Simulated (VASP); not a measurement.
Calculation: PBEsol GGA, VASP's PBE PAW potentials (set 64) (plane waves; VASP).

Input for VASP

KPOINTS:
```
Automatic mesh
0
Gamma
7 7 7
0 0 0
```

### INCAR
```
# general
SYSTEM   =  SrSe
PREC     =  Accurate
ENCUT    =  400
LREAL    =  F
LASPH    =  T

# electronic loop
EDIFF    =  1E-6
NELM     =  100
ALGO     =  Normal
LMAXMIX  =  4

# smearing
ISMEAR   =  0
SIGMA    =  0.05

# functional
GGA      =  PS

# ions
IBRION   =  2
NSW      =  60
ISIF     =  3
EDIFFG   =  -0.01

# output
LWAVE    =  F
LCHARG   =  F
```

### POSCAR
```
SrSe
1
    0.0000000000     3.1036253394     3.1036253394
    3.1036253394     0.0000000000     3.1036253394
    3.1036253394     3.1036253394    -0.0000000000
Sr Se
1 1
Direct
  0.0000000000   0.0000000000   0.0000000000
  0.5000000000   0.5000000000   0.5000000000
```

POTCAR, in this order: Sr_sv Se (PBE.64 set). Program: vasp_std.

Output of the run:

File OUTCAR:
```
 ion  position               nearest neighbor table
   1  0.000  0.000  0.000-   2 3.10   2 3.10   2 3.10   2 3.10   2 3.10   2 3.10
   2  0.500  0.500  0.500-   1 3.10   1 3.10   1 3.10   1 3.10   1 3.10   1 3.10
  LATTYP: Found a face centered cubic cell.
 ALAT       =     6.2072506788
 Subroutine PRICEL returns:
 Original cell was already a primitive cell.
 Subroutine GETGRP returns: Found 48 space group operations
The static configuration has the point symmetry O_h .
The dynamic configuration has the point symmetry O_h .
 Subroutine INISYM returns: Found 48 space group operations
 Subroutine IBZKPT returns following result:
 Found     20 irreducible k-points:

 Following reciprocal coordinates:
            Coordinates               Weight
  0.000000  0.000000  0.000000      1.000000
  0.142857  0.000000  0.000000      8.000000
  0.285714  0.000000  0.000000      8.000000
  0.428571  0.000000  0.000000      8.000000
  0.142857  0.142857  0.000000      6.000000
  0.285714  0.142857  0.000000     24.000000
  0.428571  0.142857  0.000000     24.000000
 -0.428571  0.142857  0.000000     24.000000
 -0.285714  0.142857  0.000000     24.000000
...
```

File OSZICAR:
```
       N       E                     dE             d eps       ncg     rms          rms(c)
DAV:   1     0.620393250710E+02    0.62039E+02   -0.64984E+03   480   0.972E+02
DAV:   2    -0.648780597241E+01   -0.68527E+02   -0.63534E+02   592   0.193E+02
DAV:   3    -0.991234908405E+01   -0.34245E+01   -0.34082E+01   636   0.412E+01
DAV:   4    -0.100686166717E+02   -0.15627E+00   -0.15619E+00   712   0.804E+00
DAV:   5    -0.100706663493E+02   -0.20497E-02   -0.20496E-02   656   0.979E-01    0.171E+01
DAV:   6    -0.984609199317E+01    0.22457E+00   -0.42384E-01   568   0.348E+00    0.108E+01
DAV:   7    -0.983698272863E+01    0.91093E-02   -0.29367E-01   696   0.339E+00    0.168E+00
DAV:   8    -0.983118748122E+01    0.57952E-02   -0.44243E-02   576   0.108E+00    0.372E-01
DAV:   9    -0.983133435181E+01   -0.14687E-03   -0.13586E-03   612   0.267E-01    0.130E-01
DAV:  10    -0.983147042173E+01   -0.13607E-03   -0.11038E-04   580   0.827E-02    0.135E-02
DAV:  11    -0.983147852568E+01   -0.81039E-05   -0.12475E-05   720   0.219E-02    0.160E-02
DAV:  12    -0.983147944311E+01   -0.91743E-06   -0.15815E-06   492   0.906E-03
   1 F= -.98314794E+01 E0= -.98314794E+01  d E =-.983148E+01
       N       E                     dE             d eps       ncg     rms          rms(c)
DAV:   1    -0.983183441708E+01   -0.35589E-03   -0.79560E-03   572   0.705E-01    0.144E-01
DAV:   2    -0.983158144398E+01    0.25297E-03   -0.63650E-04   608   0.207E-01    0.648E-02
DAV:   3    -0.983149472376E+01    0.86720E-04   -0.20160E-04   804   0.971E-02    0.550E-02
DAV:   4    -0.983149871795E+01   -0.39942E-05   -0.15739E-05   920   0.245E-02    0.304E-02
DAV:   5    -0.983150356678E+01   -0.48488E-05   -0.16791E-05   804   0.229E-02    0.481E-03
DAV:   6    -0.983150325172E+01    0.31506E-06   -0.30152E-07   352   0.464E-03
   2 F= -.98315033E+01 E0= -.98315033E+01  d E =-.238086E-04
```

File OUTCAR:
```
------------------------ aborting loop because EDIFF is reached ----------------------------------------
  FORCE on cell =-STRESS in cart. coord.  units (eV):
  Direction    XX          YY          ZZ          XY          YZ          ZX
  --------------------------------------------------------------------------------------
  Total        0.0069876      0.0069876      0.0069876     -0.0000000     -0.0000000     -0.0000000
  in kB        0.1876233      0.1876233      0.1876233     -0.0000000     -0.0000000     -0.0000000
  external PRESSURE =       0.1876233 kB  Pullay stress =       0.0000000 kB
  volume of cell :       59.67
      direct lattice vectors                 reciprocal lattice vectors
     0.000000000  3.101509216  3.101509216    -0.161211838  0.161211838  0.161211838
     3.101509216  0.000000000  3.101509216     0.161211838 -0.161211838  0.161211838
     3.101509216  3.101509216 -0.000000000     0.161211838  0.161211838 -0.161211838
 POSITION                                       TOTAL-FORCE (eV/Angst)
 -----------------------------------------------------------------------------------
      0.00000      3.10151      3.10151        -0.000000      0.000000      0.000000
      3.10151      3.10151      3.10151         0.000000     -0.000000     -0.000000
 -----------------------------------------------------------------------------------
    total drift:                                0.000000      0.000000      0.000000
  FREE ENERGIE OF THE ION-ELECTRON SYSTEM (eV)
  ---------------------------------------------------
  free  energy   TOTEN  =        -9.8315032517 eV

  energy  without entropy=       -9.8315032517  energy(sigma->0) =       -9.83150325

 reached required accuracy - stopping structural energy minimisation
```
(Selected blocks of OUTCAR.)

### CONTCAR
```
SrSe
   1.00000000000000
     0.0000000000000000    3.1015092160512556    3.1015092160512556
     3.1015092160512556    0.0000000000000000    3.1015092160512556
     3.1015092160512556    3.1015092160512556   -0.0000000000000000
  Sr              Se
     1     1
Direct
     1.0000000000000000    0.0000000000000000    0.0000000000000000
     0.5000000000000000    0.5000000000000000    0.5000000000000000
```

OUTCAR:
```
 val. band max:        1.6365094436   @ k =   0.0000   0.0000   0.0000

 cond. band min:       3.7222174378   @ k =   0.4286   0.4286   0.0000


 Fermi energy:         1.8631352246

 k-point     1 :       0.0000    0.0000    0.0000
  band No.  band energies     occupation
      1     -32.1610      2.00000
      2     -14.1600      2.00000
      3     -14.1600      2.00000
      4     -14.1600      2.00000
      5      -9.7292      2.00000
      6       1.6365      2.00000
      7       1.6365      2.00000
      8       1.6365      2.00000
      9       4.5432      0.00000
     10       5.5487      0.00000
     11       5.5487      0.00000
     12       5.5487      0.00000

 k-point     2 :       0.1429    0.0000    0.0000
  band No.  band energies     occupation
      1     -32.1586      2.00000
      2     -14.2261      2.00000
      3     -14.1631      2.00000
      4     -14.1631      2.00000
      5      -9.5937      2.00000
      6       0.8183      2.00000
      7       1.3470      2.00000
      8       1.3470      2.00000
      9       5.1831      0.00000
     10       5.8631      0.00000
     11       5.8631      0.00000
     12       5.9094      0.00000

 k-point     3 :       0.2857    0.0000    0.0000
  band No.  band energies     occupation
      1     -32.1532      2.00000
      2     -14.3649      2.00000
      3     -14.1698      2.00000
      4     -14.1698      2.00000
      5      -9.2885      2.00000
      6      -0.3543      2.00000
      7       0.8389      2.00000
      8       0.8389      2.00000
      9       5.5099      0.00000
     10       6.6857      0.00000
     11       6.6857      0.00000
     12       7.4203      0.00000

 k-point     4 :       0.4286    0.0000    0.0000
  band No.  band energies     occupation
      1     -32.1488      2.00000
      2     -14.4680      2.00000
      3     -14.1752      2.00000
      4     -14.1752      2.00000
      5      -9.0391      2.00000
      6      -1.0671      2.00000
...
```

The structure was generated: SrSe was put into the rock salt type (Fm-3m), which need not be its known phase. This run relaxes it. Symmetry was kept, so distortions that lower it aren't found. The start is the result of an earlier pass.
